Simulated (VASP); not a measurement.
A cell of BP (zinc blende) near equilibrium:

```
BP
1.0
    0.00000     2.27315     2.27315
    2.27315     0.00000     2.27315
    2.27315     2.27315     0.00000
B P
1 1
Cartesian
  0.00000   0.00000   0.00000
  1.13657   1.13657   1.13657
```

Method: PBE GGA, VASP's PBE PAW potentials (set 64) (plane waves; VASP).

```csv
run,ΔE (meV/atom),σxx,σyy,σzz,"largest shear component, with its sign (GPa)",gap (eV)
as it is,0.0,0.00,0.00,0.00,0.00,1.25
after one change,4.8,-6.65,-1.31,-1.31,0.00,1.13
```
Stress is in GPa, positive when the cell is compressed; gaps are those on the k-mesh, and 0.00 means metallic.

Problem. Which change was made?
(A) uniaxial strain of +0.5 % along x
(B) uniaxial strain of +2.0 % along x
(C) shear strain γ_xz = -0.5 % with the ions relaxed
(D) biaxial strain of +2.0 % in the xz plane

Solution. B, uniaxial strain of +2.0 % along x

The compound is BP in the zinc blende structure.
